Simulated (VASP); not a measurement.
# A VASP study of Y2Ni7 (PBEsol): structure first, properties next

Aim: relax Y2Ni7 with PBEsol, compute its properties on that cell and hold them against experiment. The steps: first try, full relaxation (PBEsol), second relaxation, single point with fields (PBEsol), band structure (PBEsol) and density of states (PBEsol). Left out of this account: 3 further runs (self-consistent run: a volume scan without its fit). The start is a computed cell from the Materials Project.

Main program and level: VASP 6.6.1; PBEsol, spin-polarised from a ferromagnetic start; plane waves and PAW (Y_sv, Ni).

### Step 1. The starting structure

Symmetry: R-3m, No. 166, trigonal system. Conventional cell: a = 4.938 Å, b = 4.938 Å, c = 36.107 Å, α = 90.00°, β = 90.00°, γ = 120.00°. Nearest to Y lie 12 Ni at 2.86 to 3.07 Å. Nearest to Y lie 12 Ni at 2.82 to 3.11 Å. Nearest to Ni lie 9 Ni at 2.43 to 2.85 Å and 3 Y at 2.86 Å. Ni has 9 Ni at 2.44 to 2.85 Å and 3 Y at 2.86 Å nearest. Ni has 7 Ni at 2.43 to 2.51 Å and 3 Y at 2.82 to 3.11 Å nearest. Nearest to Ni lie 8 Ni at 2.44 to 2.47 Å and 4 Y at 3.07 Å. Farther neighbours are not listed.

### Step 2. First try

This run is made with a changed input; what comes of it follows.

INCAR

```
SYSTEM = Y2Ni7
PREC = Low
ENCUT = 180
EDIFF = 1E-06
NELM = 65
ISMEAR = 1
SIGMA = 0.2
LREAL = .FALSE.
ALGO = Normal
GGA = PS
NBANDS = 132
ISPIN = 2
MAGMOM = 0 0 0 0 1 1 1 1 1 1 1 1 1 1 1 1 1 1
LASPH = .TRUE.
LMAXMIX = 4
LORBIT = 11
LWAVE = .FALSE.
LCHARG = .FALSE.
KPAR = 8
IBRION = 2
NSW = 30
ISIF = 3
EDIFFG = -0.01
```

POSCAR

```
Y2Ni7
1.0
   -2.4689420160      4.2763330126      0.0000000000
    2.4689420160      4.2763330126      0.0000000000
   -2.4689420160     -1.4254443375    -12.0356145209
Y Ni
4 14
Direct
    0.0504360000      0.8991280000      0.8486920000
    0.8528380000      0.2943240000      0.4414860000
    0.9495640000      0.1008720000      0.1513080000
    0.1471620000      0.7056760000      0.5585140000
    0.2781810000      0.4436380000      0.1654570000
    0.6117350000      0.7765300000      0.1647950000
    0.1088660000      0.2811220000      0.6711100000
    0.3882650000      0.2234700000      0.8352050000
    0.5000000000      0.5000000000      0.0000000000
    0.3899880000      0.2200240000      0.3288900000
    0.5000000000      0.0000000000      0.5000000000
    0.6100120000      0.7799760000      0.6711100000
    0.7218190000      0.5563620000      0.8345430000
    0.8911340000      0.7188780000      0.3288900000
    0.6100120000      0.2811220000      0.6711100000
    0.0000000000      0.5000000000      0.0000000000
    0.5000000000      0.0000000000      0.0000000000
    0.3899880000      0.7188780000      0.3288900000
```

KPOINTS

```
Automatic mesh
0
Gamma
6 6 6
0 0 0
```

PAW data sets: Y_sv and Ni (PBE family, release 64).

The run is started by

```console
> mpirun -np 8 vasp_std
```

The program printed:

```text
[banner, memory and clock lines left out]
running    8 mpi-ranks, on    1 nodes
[...]
|                                                                             |
|           W    W    AA    RRRRR   N    N  II  N    N   GGGG   !!!           |
|           W    W   A  A   R    R  NN   N  II  NN   N  G    G  !!!           |
|           W    W  A    A  R    R  N N  N  II  N N  N  G       !!!           |
|           W WW W  AAAAAA  RRRRR   N  N N  II  N  N N  G  GGG   !            |
|           WW  WW  A    A  R   R   N   NN  II  N   NN  G    G                |
|           W    W  A    A  R    R  N    N  II  N    N   GGGG   !!!           |
|                                                                             |
|     For optimal performance we recommend to set                             |
|       NCORE = 2 up to number-of-cores-per-socket                            |
|     NCORE specifies how many cores store one orbital (NPAR=cpu/NCORE).      |
|     This setting can greatly improve the performance of VASP for DFT.       |
|     The default, NCORE=1 might be grossly inefficient on modern             |
|     multi-core architectures or massively parallel machines. Do your        |
|     Unfortunately you need to use the default for GW and RPA                |
|     calculations (for HF NCORE is supported but not extensively tested      |
|     yet).                                                                   |
|                                                                             |

|                                                                             |
|               ----> ADVICE to this user running VASP <----                  |
|                                                                             |
|     You have a (more or less) 'large supercell' and for larger cells it     |
|     might be more efficient to use real-space projection operators.         |
|     Therefore, try LREAL= Auto in the INCAR file.                           |
|     Mind: For very accurate calculation, you might also keep the            |
|     reciprocal projection scheme (i.e. LREAL=.FALSE.).                      |
|                                                                             |

|                                                                             |
|               ----> ADVICE to this user running VASP <----                  |
|                                                                             |
|     You enforced a specific xc type in the INCAR file but a different       |
|     [... a line on the potential file left out ...]
|     I HOPE YOU KNOW WHAT YOU ARE DOING!                                     |
|                                                                             |

 LDA part: xc-table for (Slater+PW92), standard interpolation
 POSCAR, INCAR and KPOINTS ok, starting setup
[...]
entering main loop
       N       E                     dE             d eps       ncg     rms          rms(c)
DAV:   1     0.699315634898E+03    0.69932E+03   -0.40534E+04 16936   0.702E+02
DAV:   2    -0.731336797557E+02   -0.77245E+03   -0.70530E+03 17048   0.218E+02
DAV:   3    -0.135450172420E+03   -0.62316E+02   -0.58826E+02 20860   0.599E+01
DAV:   4    -0.139044048445E+03   -0.35939E+01   -0.35420E+01 24704   0.111E+01
[...]
DAV:  29    -0.103795812670E+03   -0.15578E-04   -0.16946E-05 17592   0.137E-02    0.592E-02
DAV:  30    -0.103795816027E+03   -0.33570E-05   -0.16331E-06 11144   0.456E-03    0.586E-02
DAV:  31    -0.103795816046E+03   -0.18124E-07   -0.45522E-06 11716   0.106E-02
   1 F= -.10379582E+03 E0= -.10377989E+03  d E =-.103796E+03  mag=    -0.6602
[...]
|                                                                             |
|     EEEEEEE  RRRRRR   RRRRRR   OOOOOOO  RRRRRR      ###     ###     ###     |
|     E        R     R  R     R  O     O  R     R     ###     ###     ###     |
|     E        R     R  R     R  O     O  R     R     ###     ###     ###     |
|     EEEEE    RRRRRR   RRRRRR   O     O  RRRRRR       #       #       #      |
|     E        R   R    R   R    O     O  R   R                               |
|     E        R    R   R    R   O     O  R    R      ###     ###     ###     |
|     EEEEEEE  R     R  R     R  OOOOOOO  R     R     ###     ###     ###     |
|                                                                             |
|     Orbital orthonormalization failed in the inversion of matrix            |
|     LAPACK: Routine ZPOTRF failed! kpoint: 1 spin: 1                        |
|                                                                             |
|     Possible solutions for this issue are:                                  |
|     - Please check whether the atoms are too close to each other.           |
|     - Decreasing POTIM might help during relaxations or MDs.                |
|     - Deleting CHGCAR or WAVECAR if incompatible with the structure.        |
|     - Try calculating without symmetrizing (ISYM = 0 or ISYM = -1).         |
|     - As last resort: using a different PAW for some of the atoms.          |
|                                                                             |
|       ---->  I REFUSE TO CONTINUE WITH THIS SICK JOB ... BYE!!! <----       |
|                                                                             |

1
1
1
1
1
1
1
1
```

It took 3 min on 8 MPI ranks of Intel Xeon Platinum 8259CL at 2.50GHz (Skylake/Cascade Lake), shared host.

The logs omit lines about the potential files and the build; timing stands in the text.

The run ended with an error.

VASP's message: “Orbital orthonormalization failed in the inversion of matrix LAPACK: Routine ZPOTRF failed! kpoint: 1 spin: 1”. No number of this run is used.

The fault in the input: cell relaxed at a low cutoff (ENCUT = 180 and PREC = "Low"). Relax cells at about 1.3 times the default cutoff with PREC = Accurate.

### Step 3. Full relaxation (PBEsol)

Properties are meant for the cell that this level of theory prefers, so cell and atoms are relaxed first (ISIF = 3) until forces and stress are small; EDIFFG sets the threshold.

INCAR: that of step 2 with these lines changed.

```diff
@@ -1,6 +1,6 @@
 SYSTEM = Y2Ni7
-PREC = Low
-ENCUT = 180
+PREC = Accurate
+ENCUT = 400
 EDIFF = 1E-06
-NELM = 65
+NELM = 100
 ISMEAR = 1
@@ -20,3 +20,3 @@
 IBRION = 2
-NSW = 30
+NSW = 60
 ISIF = 3
```

POSCAR is that of step 2.

KPOINTS is that of step 2.

The run is started by

```console
> mpirun -np 8 vasp_std
```

The program printed:

```text
[banner, memory and clock lines left out]
running    8 mpi-ranks, on    1 nodes
 distrk:  each k-point on    1 cores,    8 groups
 distr:  one band on    1 cores,    1 groups

 POSCAR found type information on POSCAR Y Ni
 POSCAR found :  2 types and      18 ions
 [... a notice as in an earlier step ...]

 [... a notice as in an earlier step ...]

 [... a notice as in an earlier step ...]

 LDA part: xc-table for (Slater+PW92), standard interpolation
 POSCAR, INCAR and KPOINTS ok, starting setup
 FFT: planning ... GRIDC
 FFT: planning ... GRID_SOFT
 FFT: planning ... GRID
 WAVECAR not read
 entering main loop
       N       E                     dE             d eps       ncg     rms          rms(c)
DAV:   1     0.150481257717E+04    0.15048E+04   -0.63278E+04 16896   0.149E+03
DAV:   2     0.630862046550E+02   -0.14417E+04   -0.13572E+04 16896   0.391E+02
DAV:   3    -0.121308848932E+03   -0.18440E+03   -0.15973E+03 18000   0.151E+02
DAV:   4    -0.138832404855E+03   -0.17524E+02   -0.17000E+02 24936   0.404E+01
DAV:   5    -0.139847142910E+03   -0.10147E+01   -0.10063E+01 25984   0.754E+00    0.108E+02
DAV:   6    -0.173721625322E+03   -0.33874E+02   -0.24512E+02 20904   0.139E+02    0.743E+01
DAV:   7    -0.151261681331E+03    0.22460E+02   -0.30830E+02 21040   0.134E+02    0.836E+01
DAV:   8    -0.176603260179E+03   -0.25342E+02   -0.10564E+02 21064   0.135E+02    0.103E+02
DAV:   9    -0.126301178120E+03    0.50302E+02   -0.60231E+01 22676   0.684E+01    0.405E+01
DAV:  10    -0.134298424370E+03   -0.79972E+01   -0.64425E+01 22812   0.983E+01    0.526E+01
DAV:  11    -0.123081891998E+03    0.11217E+02   -0.72666E+01 20308   0.595E+01    0.283E+01
DAV:  12    -0.121615825382E+03    0.14661E+01   -0.23884E+01 20088   0.369E+01    0.205E+01
DAV:  13    -0.121576099895E+03    0.39725E-01   -0.31522E+00 19576   0.861E+00    0.197E+01
DAV:  14    -0.121422387720E+03    0.15371E+00   -0.33960E-01 24756   0.654E+00    0.184E+01
DAV:  15    -0.122572543481E+03   -0.11502E+01   -0.35104E+00 20256   0.246E+01    0.201E+01
DAV:  16    -0.120829484985E+03    0.17431E+01   -0.24658E+00 19828   0.196E+01    0.154E+01
DAV:  17    -0.120090590799E+03    0.73889E+00   -0.78675E-01 25028   0.976E+00    0.110E+01
DAV:  18    -0.120049680011E+03    0.40911E-01   -0.34754E-01 23320   0.359E+00    0.910E+00
DAV:  19    -0.119969986986E+03    0.79693E-01   -0.54812E-02 24356   0.325E+00    0.776E+00
DAV:  20    -0.119972876779E+03   -0.28898E-02   -0.15340E-01 27512   0.413E+00    0.518E+00
DAV:  21    -0.120029518506E+03   -0.56642E-01   -0.12813E-01 26856   0.274E+00    0.397E+00
DAV:  22    -0.120002971625E+03    0.26547E-01   -0.44444E-02 21392   0.172E+00    0.303E+00
DAV:  23    -0.119972982037E+03    0.29990E-01   -0.18794E-02 24432   0.126E+00    0.199E+00
DAV:  24    -0.119971107588E+03    0.18744E-02   -0.12423E-02 22400   0.819E-01    0.159E+00
DAV:  25    -0.119967227705E+03    0.38799E-02   -0.61418E-03 22912   0.854E-01    0.116E+00
DAV:  26    -0.119962697445E+03    0.45303E-02   -0.42868E-03 25208   0.552E-01    0.722E-01
DAV:  27    -0.119961603254E+03    0.10942E-02   -0.14758E-03 24408   0.266E-01    0.566E-01
DAV:  28    -0.119961142856E+03    0.46040E-03   -0.40839E-04 23484   0.172E-01    0.421E-01
DAV:  29    -0.119960559961E+03    0.58289E-03   -0.52087E-04 26440   0.196E-01    0.238E-01
DAV:  30    -0.119960387891E+03    0.17207E-03   -0.40188E-04 24680   0.136E-01    0.124E-01
DAV:  31    -0.119960338807E+03    0.49083E-04   -0.13132E-04 23264   0.822E-02    0.856E-02
DAV:  32    -0.119960326925E+03    0.11883E-04   -0.54497E-05 20256   0.427E-02    0.534E-02
DAV:  33    -0.119960318982E+03    0.79428E-05   -0.12192E-05 21456   0.343E-02    0.214E-02
DAV:  34    -0.119960319843E+03   -0.86115E-06   -0.88367E-06 17176   0.136E-02
   1 F= -.11996032E+03 E0= -.11996173E+03  d E =-.119960E+03  mag=    -2.4587
 curvature:   0.00 expect dE= 0.000E+00 dE for cont linesearch  0.000E+00
 trial: gam= 0.00000 g(F)=  0.149E-02 g(S)=  0.782E+00 ort = 0.000E+00 (trialstep = 0.100E+01)
 search vector abs. value=  0.783E+00
 bond charge predicted
       N       E                     dE             d eps       ncg     rms          rms(c)
DAV:   1    -0.146127261763E+03   -0.26167E+02   -0.23233E+02 19924   0.824E+01    0.691E+01
DAV:   2    -0.186959057051E+03   -0.40832E+02   -0.31804E+02 20088   0.145E+02    0.914E+01
DAV:   3    -0.121905814853E+03    0.65053E+02   -0.11930E+02 20456   0.792E+01    0.274E+01
DAV:   4    -0.122500819166E+03   -0.59500E+00   -0.19931E+01 21960   0.423E+01    0.196E+01
DAV:   5    -0.120909450277E+03    0.15914E+01   -0.11989E+01 22052   0.403E+01    0.112E+01
DAV:   6    -0.120345026607E+03    0.56442E+00   -0.37702E+00 28460   0.225E+01    0.906E+00
DAV:   7    -0.120007049158E+03    0.33798E+00   -0.18107E+00 22692   0.191E+01    0.689E+00
DAV:   8    -0.120006943467E+03    0.10569E-03   -0.56528E-01 22472   0.711E+00    0.599E+00
DAV:   9    -0.120039155614E+03   -0.32212E-01   -0.30322E-01 21088   0.675E+00    0.563E+00
DAV:  10    -0.120024994585E+03    0.14161E-01   -0.11924E-01 25884   0.369E+00    0.230E+00
DAV:  11    -0.120019261721E+03    0.57329E-02   -0.85160E-02 29408   0.165E+00    0.279E+00
DAV:  12    -0.120015750699E+03    0.35110E-02   -0.22771E-02 22176   0.163E+00    0.244E+00
DAV:  13    -0.120014132332E+03    0.16184E-02   -0.10460E-02 21132   0.123E+00    0.196E+00
DAV:  14    -0.120010114160E+03    0.40182E-02   -0.58375E-03 26436   0.974E-01    0.954E-01
DAV:  15    -0.120011131755E+03   -0.10176E-02   -0.68462E-03 27656   0.531E-01    0.515E-01
DAV:  16    -0.120011256659E+03   -0.12490E-03   -0.23715E-03 22932   0.284E-01    0.480E-01
DAV:  17    -0.120011558148E+03   -0.30149E-03   -0.63949E-04 23040   0.181E-01    0.379E-01
DAV:  18    -0.120011638063E+03   -0.79915E-04   -0.94417E-04 23260   0.327E-01    0.139E-01
DAV:  19    -0.120011832174E+03   -0.19411E-03   -0.35014E-04 20576   0.911E-02    0.122E-01
DAV:  20    -0.120011936497E+03   -0.10432E-03   -0.79366E-05 22756   0.854E-02    0.444E-02
DAV:  21    -0.120011986901E+03   -0.50404E-04   -0.59090E-05 26492   0.823E-02    0.103E-01
DAV:  22    -0.120011977598E+03    0.93025E-05   -0.32757E-05 22104   0.612E-02    0.465E-02
DAV:  23    -0.120011976384E+03    0.12148E-05   -0.80421E-06 22184   0.260E-02    0.124E-02
DAV:  24    -0.120011977713E+03   -0.13291E-05   -0.51224E-06 15556   0.989E-03    0.198E-02
DAV:  25    -0.120011977602E+03    0.11030E-06   -0.97007E-07  9156   0.904E-03
   2 F= -.12001198E+03 E0= -.12000969E+03  d E =-.516578E-01  mag=    -1.9398
[...]
3 F= -.12016671E+03 E0= -.12014907E+03  d E =-.206394E+00  mag=    -0.0010
[...]
4 F= -.12016676E+03 E0= -.12014912E+03  d E =-.206442E+00  mag=    -0.0056
[...]
5 F= -.12016713E+03 E0= -.12014951E+03  d E =-.368149E-03  mag=    -0.0220
[...]
6 F= -.12016717E+03 E0= -.12014955E+03  d E =-.403396E-03  mag=    -0.0005
 curvature:  -0.77 expect dE=-0.529E-04 dE for cont linesearch -0.136E-05
 ZBRENT: interpolating
 opt :   1.4440  next Energy=  -120.167166 (dE=-0.405E-03)
 bond charge predicted
       N       E                     dE             d eps       ncg     rms          rms(c)
DAV:   1    -0.120167172718E+03   -0.80494E-05   -0.37841E-04 17284   0.582E-02    0.239E-02
DAV:   2    -0.120167178799E+03   -0.60810E-05   -0.43677E-05 21432   0.736E-02    0.433E-02
DAV:   3    -0.120167173639E+03    0.51594E-05   -0.60433E-05 19124   0.974E-02    0.344E-02
DAV:   4    -0.120167172774E+03    0.86522E-06   -0.44673E-05 18984   0.689E-02    0.325E-02
DAV:   5    -0.120167167740E+03    0.50336E-05   -0.18456E-05 18260   0.564E-02    0.165E-02
DAV:   6    -0.120167166596E+03    0.11439E-05   -0.49773E-06 13676   0.305E-02    0.102E-02
DAV:   7    -0.120167165992E+03    0.60445E-06   -0.24425E-06  8888   0.212E-02
   7 F= -.12016717E+03 E0= -.12014954E+03  d E =-.404324E-03  mag=    -0.0004
 curvature:  -0.68 expect dE=-0.379E-04 dE for cont linesearch -0.311E-06
 trial: gam= 0.04456 g(F)=  0.390E-04 g(S)=  0.170E-04 ort =-0.165E-04 (trialstep = 0.102E+01)
 search vector abs. value=  0.557E-04
 reached required accuracy - stopping structural energy minimisation
```

The job ended after 43 min (8 MPI ranks; peak memory 8.6 GiB; 5.7 h of CPU time).

[end of part 1 of 6]

[Lines on the potential files, build, host, timing and source positions are cut from VASP's logs without a mark.]

[Logs are printed without paths, hosts, clocks, repeated set-up lines and the standing remarks that a program may print on its own settings, such as how far it seeks lower states.]

[Hosts, paths, dates, database ids (printed as entryN), source tags and the programs' standing remarks are cut or masked in the printed files.]

[A measured line is paired with the nearest computed mode of its activity, which favours agreement.]

[In band tables of VASP the shares of atoms and orbitals are scaled to a sum of 1 inside the atoms' spheres.]
